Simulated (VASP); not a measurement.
Computed with PBE0 hybrid, VASP's PBE PAW potentials (set 64) (plane waves; VASP 6.6.1).

A VASP calculation is set up with these files.

### POSCAR
```
CdI2
1.0
  4.1833600000   0.0000000000   0.0000000000
 -2.0916800000   3.6228960000   0.0000000000
  0.0000000000   0.0000000000  28.4084220000
Cd I
4 8
Cartesian
  0.0000000000   0.0000000000   0.0000000000
  2.0916820917   1.2076307924  21.3048960789
 -0.0000020917   2.4152652076   7.1035259211
  0.0000000000   0.0000000000  14.2042110000
  0.0000000000   0.0000000000   8.7830318297
  0.0000000000   0.0000000000  19.6253901703
  2.0916820917   1.2076307924  12.5309549442
 -0.0000020917   2.4152652076  15.8774670558
 -0.0000020917   2.4152652076  22.9861064929
  2.0916820917   1.2076307924   5.4223155071
  2.0916820917   1.2076307924  26.7351659442
 -0.0000020917   2.4152652076   1.6732560558
```

### INCAR
```
SYSTEM = CdI2
PREC = Accurate
ENCUT = 210
EDIFF = 1E-6
NELM = 100
ALGO = Normal
LREAL = .FALSE.
LASPH = .TRUE.
ISMEAR = 0
SIGMA = 0.01
GGA = PE
AEXX = 0.25
HFRCUT = -1
LHFCALC = .TRUE.
PRECFOCK = Fast
ISYM = 3
LMAXMIX = 4
LWAVE = .FALSE.
LCHARG = .FALSE.
ISIF = 2
```

File KPOINTS:
```
Automatic mesh
0
Gamma
3 3 1
0 0 0
```

POTCAR, in this order: Cd I (PBE.64 set). Program: vasp_std.

Output of the run:

OSZICAR:
```
       N       E                     dE             d eps       ncg     rms          rms(c)
DAV:   1    -0.131680608390E+05   -0.13168E+05   -0.29547E+04   428   0.695E+02
DAV:   2    -0.136102564901E+05   -0.44220E+03   -0.43243E+03   444   0.198E+02
DAV:   3    -0.136412233518E+05   -0.30967E+02   -0.30847E+02   424   0.506E+01
DAV:   4    -0.136418899300E+05   -0.66658E+00   -0.66623E+00   418   0.876E+00
DAV:   5    -0.305345886643E+02    0.13611E+05   -0.52793E+01   372   0.330E+01    0.175E+01
DAV:   6    -0.296245237781E+02    0.91006E+00   -0.42155E+00   398   0.891E+00    0.131E+01
DAV:   7    -0.295892993158E+02    0.35224E-01   -0.15048E+00   418   0.488E+00    0.897E+00
DAV:   8    -0.296349744978E+02   -0.45675E-01   -0.15647E-01   396   0.131E+00    0.584E+00
DAV:   9    -0.296308684535E+02    0.41060E-02   -0.68421E-03   396   0.361E-01    0.342E+00
DAV:  10    -0.296280631483E+02    0.28053E-02   -0.58785E-03   390   0.259E-01    0.188E+00
DAV:  11    -0.296277859061E+02    0.27724E-03   -0.23049E-03   398   0.138E-01    0.101E+00
DAV:  12    -0.296277863097E+02   -0.40360E-06   -0.37824E-04   414   0.613E-02    0.566E-01
DAV:  13    -0.296277876855E+02   -0.13758E-05   -0.75555E-05   398   0.365E-02    0.328E-01
DAV:  14    -0.296277971785E+02   -0.94930E-05   -0.28865E-05   390   0.241E-02    0.192E-01
DAV:  15    -0.296278061497E+02   -0.89712E-05   -0.10581E-05   398   0.149E-02    0.112E-01
DAV:  16    -0.296278116701E+02   -0.55203E-05   -0.33827E-06   318   0.902E-03    0.652E-02
DAV:  17    -0.296278146015E+02   -0.29314E-05   -0.12082E-06   230   0.607E-03    0.381E-02
DAV:  18    -0.296278160921E+02   -0.14906E-05   -0.66379E-07   222   0.463E-03    0.220E-02
DAV:  19    -0.296278167876E+02   -0.69544E-06   -0.27586E-07   222   0.342E-03
   1 F= -.29627817E+02 E0= -.29627817E+02  d E =-.747503E-35
```

File OUTCAR:
```
------------------------ aborting loop because EDIFF is reached ----------------------------------------
  FORCE on cell =-STRESS in cart. coord.  units (eV):
  Direction    XX          YY          ZZ          XY          YZ          ZX
  --------------------------------------------------------------------------------------
  Total      -36.9371326    -36.9371319    -35.6888212     -0.0000000      0.0000000     -0.0000000
  in kB     -137.4502528   -137.4502503   -132.8050433     -0.0000000      0.0000000     -0.0000000
  external PRESSURE =    -135.9018488 kB  Pullay stress =       0.0000000 kB
  volume of cell :      430.55
      direct lattice vectors                 reciprocal lattice vectors
     4.183360000  0.000000000  0.000000000     0.239042301  0.138011138  0.000000000
    -2.091680000  3.622896000  0.000000000     0.000000000  0.276022276  0.000000000
     0.000000000  0.000000000 28.408422000     0.000000000  0.000000000  0.035200829
  FREE ENERGIE OF THE ION-ELECTRON SYSTEM (eV)
  ---------------------------------------------------
  free  energy   TOTEN  =       -29.6278167876 eV

  energy  without entropy=      -29.6278167876  energy(sigma->0) =      -29.62781679

  exchange ACFDT corr.  =         0.00000000  see jH, gK, PRB 81, 115126
```
(Selected blocks of OUTCAR.)

At this cut-off the stress carries a Pulay error, which pulls relaxed volumes low.

The structure comes from a computed database's CdI2 entry; how it stands against other phases isn't given here. The cell was not relaxed at this level. The k-mesh is coarse (spacing up to 0.58 per Å, 2π included), so the numbers may not be converged in it. The run is one of a series of settings (ENCUT = 210 against the base run), some of them coarse on purpose.
